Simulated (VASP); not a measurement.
Output of a VASP run:

File OUTCAR:
```
 ion  position               nearest neighbor table
   1  0.000  0.000  0.000-   3 2.20   3 2.20   3 2.20   2 2.20   3 2.20   2 2.20   2 2.20   2 2.20
  LATTYP: Found a face centered cubic cell.
 ALAT       =     5.0726027056
 Subroutine PRICEL returns:
 Original cell was already a primitive cell.
 Subroutine GETGRP returns: Found 48 space group operations
The static configuration has the point symmetry O_h .
The dynamic configuration has the point symmetry O_h .
 Subroutine INISYM returns: Found 48 space group operations
 Subroutine IBZKPT returns following result:
 Found     20 irreducible k-points:

 Following reciprocal coordinates:
            Coordinates               Weight
  0.000000  0.000000  0.000000      1.000000
  0.142857  0.000000  0.000000      8.000000
  0.285714  0.000000  0.000000      8.000000
  0.428571  0.000000  0.000000      8.000000
  0.142857  0.142857  0.000000      6.000000
  0.285714  0.142857  0.000000     24.000000
  0.428571  0.142857  0.000000     24.000000
 -0.428571  0.142857  0.000000     24.000000
 -0.285714  0.142857  0.000000     24.000000
 -0.142857  0.142857  0.000000     12.000000
  0.285714  0.285714  0.000000      6.000000
  0.428571  0.285714  0.000000     24.000000
 -0.428571  0.285714  0.000000     24.000000
 -0.285714  0.285714  0.000000     12.000000
  0.428571  0.428571  0.000000      6.000000
 -0.428571  0.428571  0.000000     12.000000
  0.428571  0.285714  0.142857     24.000000
 -0.428571  0.285714  0.142857     48.000000
 -0.428571  0.428571  0.142857     24.000000
 -0.285714  0.428571  0.142857     24.000000
   k-points           NKPTS =     20   k-points in BZ     NKDIM =     20   number of bands    NBANDS=     15
   number of dos      NEDOS =    301   number of ions     NIONS =      3
   total plane-waves  NPLWV =  21952
   dimension x,y,z NGX =    28 NGY =   28 NGZ =   28
   dimension x,y,z NGXF=    56 NGYF=   56 NGZF=   56
   ions per type =               1   2
   PREC   = accura    normal or accurate (medium, high low for compatibility)
   ISTART =      0    job   : 0-new  1-cont  2-samecut
   ICHARG =      2    charge: 1-file 2-atom 10-const
   ISPIN  =      1    spin polarized calculation?
   LNONCOLLINEAR =      F non collinear calculations
   LSORBIT =      F    spin-orbit coupling
   INIWAV =      1    electr: 0-lowe 1-rand  2-diag
   ENCUT  =  520.0 eV  38.22 Ry    6.18 a.u.   6.67  6.67  6.67*2*pi/ulx,y,z
   NELM   =    100;   NELMIN=  2; NELMDL= -5     # of ELM steps
   EDIFF  = 0.1E-05   stopping-criterion for ELM
   LREAL  =      F    real-space projection
   NLSPLINE    = F    spline interpolate recip. space projectors
   LMAXMIX     =    6 max onsite mixed and CHGCAR
   VOSKOWN=      0    Vosko Wilk Nusair interpolation
   EDIFFG = -.2E-01   stopping-criterion for IOM
   NSW    =     60    number of steps for IOM
   NBLOCK =      1;   KBLOCK =     60    inner block; outer block
   IBRION =      2    ionic relax: 0-MD 1-quasi-New 2-CG
   NFREE  =      1    steps in history (QN), initial steepest desc. (CG)
   ISIF   =      3    stress and relaxation
   ISYM   =      2    0-nonsym 1-usesym 2-fastsym
   TEIN   =    0.0    initial temperature
   TEBEG  =    0.0;   TEEND  =   0.0 temperature during run
   SMASS  =  -3.00    Nose mass-parameter (am)
   PSTRESS=    0.0 pullay stress
   NELECT =      22.0000    total number of electrons
   EFERMI =   0.00;   METHOD = LEGACY
   ISMEAR =     0;   SIGMA  =   0.05  broadening in eV -4-tet -1-fermi 0-gaus
   IALGO  =     38    algorithm
   LDIAG  =      T    sub-space diagonalisation (order eigenvalues)
   IMIX   =      4    mixing-type and parameters
     AMIX     =   0.40;   BMIX     =  1.00
     AMIX_MAG =   1.60;   BMIX_MAG =  1.00
     AMIN     =   0.10
   GGA     = 91    functional components
   VOSKOWN =     0    Vosko Wilk Nusair interpolation
   LHFCALC =     F    Hartree Fock is set to
   LHFONE  =     F    Hartree Fock one center treatment
   AEXX    =    0.0000 exact exchange contribution
...
```

### OSZICAR
```
       N       E                     dE             d eps       ncg     rms          rms(c)
DAV:   1     0.100904911427E+03    0.10090E+03   -0.13066E+04   600   0.145E+03
DAV:   2    -0.326378089998E+02   -0.13354E+03   -0.13115E+03   768   0.324E+02
DAV:   3    -0.364127305959E+02   -0.37749E+01   -0.37719E+01   761   0.537E+01
DAV:   4    -0.364335542906E+02   -0.20824E-01   -0.20821E-01   740   0.437E+00
DAV:   5    -0.364337285976E+02   -0.17431E-03   -0.17430E-03   782   0.361E-01    0.472E+01
DAV:   6    -0.305538955275E+02    0.58798E+01   -0.31488E+01   677   0.398E+01    0.426E+01
DAV:   7    -0.304473663657E+02    0.10653E+00   -0.79161E-01   733   0.829E+00    0.289E+01
DAV:   8    -0.304160085560E+02    0.31358E-01   -0.25090E-01   754   0.524E+00    0.593E+00
DAV:   9    -0.304041084322E+02    0.11900E-01   -0.47565E-02   705   0.197E+00    0.166E+00
DAV:  10    -0.304040575711E+02    0.50861E-04   -0.48173E-03   800   0.543E-01    0.280E-01
DAV:  11    -0.304040181663E+02    0.39405E-04   -0.32720E-04   684   0.150E-01    0.197E-01
DAV:  12    -0.304040255161E+02   -0.73498E-05   -0.37840E-05   796   0.484E-02    0.446E-02
DAV:  13    -0.304040262875E+02   -0.77144E-06   -0.31829E-06   747   0.129E-02
   1 F= -.30404026E+02 E0= -.30404026E+02  d E =-.304040E+02
```

### OUTCAR
```
------------------------ aborting loop because EDIFF is reached ----------------------------------------
  FORCE on cell =-STRESS in cart. coord.  units (eV):
  Direction    XX          YY          ZZ          XY          YZ          ZX
  --------------------------------------------------------------------------------------
  Total        0.0005512      0.0005512      0.0005512      0.0000000     -0.0000000      0.0000000
  in kB        0.0270632      0.0270632      0.0270632      0.0000000     -0.0000000      0.0000000
  external PRESSURE =       0.0270632 kB  Pullay stress =       0.0000000 kB
  volume of cell :       32.63
      direct lattice vectors                 reciprocal lattice vectors
     0.000000000  2.536301353  2.536301353    -0.197137457  0.197137457  0.197137457
     2.536301353  0.000000000  2.536301353     0.197137457 -0.197137457  0.197137457
     2.536301353  2.536301353  0.000000000     0.197137457  0.197137457 -0.197137457
 POSITION                                       TOTAL-FORCE (eV/Angst)
 -----------------------------------------------------------------------------------
      0.00000      0.00000      0.00000        -0.000000     -0.000000      0.000000
      1.26815      1.26815      1.26815         0.000000     -0.000000     -0.000000
      3.80445      3.80445      3.80445        -0.000000      0.000000     -0.000000
 -----------------------------------------------------------------------------------
    total drift:                                0.000000      0.000000      0.000000
  FREE ENERGIE OF THE ION-ELECTRON SYSTEM (eV)
  ---------------------------------------------------
  free  energy   TOTEN  =       -30.4040262875 eV

  energy  without entropy=      -30.4040262875  energy(sigma->0) =      -30.40402629

 reached required accuracy - stopping structural energy minimisation
```
(Selected blocks of OUTCAR.)

### POSCAR
```
HfO2
1
   -0.0000000000     2.5363013528     2.5363013528
    2.5363013528    -0.0000000000     2.5363013528
    2.5363013528     2.5363013528    -0.0000000000
Hf O
1 2
Direct
  0.0000000000   0.0000000000   0.0000000000
  0.2500000000   0.2500000000   0.2500000000
  0.7500000000   0.7500000000   0.7500000000
```

**Question.** Write an INCAR and KPOINTS that could have produced this output.

**Answer.** One answer among several that fit: the input of the run itself, PW91 GGA, plane waves, VASP's PBE PAW potentials (set 64).

### INCAR
```
! general
SYSTEM  = HfO2
PREC    = Accurate
ENCUT   = 520
LREAL   = .FALSE.
LASPH   = .TRUE.

! electronic loop
EDIFF   = 1E-6
NELM    = 100
ALGO    = Normal
LMAXMIX = 6

! smearing
ISMEAR  = 0
SIGMA   = 0.05

! functional
GGA     = 91

! ions
IBRION  = 2
NSW     = 60
ISIF    = 3
EDIFFG  = -0.02

! output
LWAVE   = .FALSE.
LCHARG  = .FALSE.
```

KPOINTS:
```
Automatic
0
gamma
7 7 7
```

POTCAR, in this order: Hf_pv O (PBE.64 set). Program: vasp_std.

The compound is HfO2 in the fluorite structure, the high-temperature cubic form, which is unstable at 0 K; the monoclinic form is the stable one. It was relaxed first. The start is the result of an earlier pass.
